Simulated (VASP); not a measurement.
```xyz
12
Lattice="3.3311 0.0000 0.0000 0.0000 4.7109 0.0000 0.0000 0.0000 25.0280" Properties=species:S:1:pos:R:3 pbc="T T T"
Zr     0.0000     0.0000     8.3501
Zr     1.6655     2.3554    10.0157
Zr     0.0000     0.0000    11.6812
Zr     1.6655     2.3554    13.3468
Zr     0.0000     0.0000    15.0123
Zr     1.6655     2.3554    16.6778
C      1.6655     0.0000    10.0157
C      0.0000     2.3554     8.3501
C      1.6655     0.0000    13.3468
C      0.0000     2.3554    11.6812
C      1.6655     0.0000    16.6778
C      0.0000     2.3554    15.0123
```

Calculation: PBE GGA, VASP's PBE PAW potentials (set 64) (plane waves; VASP). Run with PREC = Normal, EDIFF = 1E-5, 450 eV cut-off, 8×6×1 Γ-centred mesh, first-order Methfessel-Paxton smearing of 0.10 eV, potentials Zr_sv C.

**Question.** The ions are relaxed. Which structure does the run end with?

**Answer.** 
```xyz
12
Lattice="3.3311 0.0000 0.0000 0.0000 4.7109 0.0000 0.0000 0.0000 25.0280" Properties=species:S:1:pos:R:3 pbc="T T T"
Zr     0.0000     0.0000     8.4964
Zr     1.6655     2.3554     9.9658
Zr     0.0000     0.0000    11.7375
Zr     1.6655     2.3554    13.2905
Zr     0.0000     0.0000    15.0622
Zr     1.6655     2.3554    16.5315
C      1.6655     0.0000     9.9202
C      0.0000     2.3554     8.4680
C      1.6655     0.0000    13.2987
C      0.0000     2.3554    11.7292
C      1.6655     0.0000    16.5600
C      0.0000     2.3554    15.1078
```

**Question.** How much energy does the relaxation gain?

**Answer.** The energy (σ→0) changes by -50.4 meV/atom, in 13 ionic steps.

The cell is a thin slab with vacuum, built from ZrC (rock salt): (110) face.
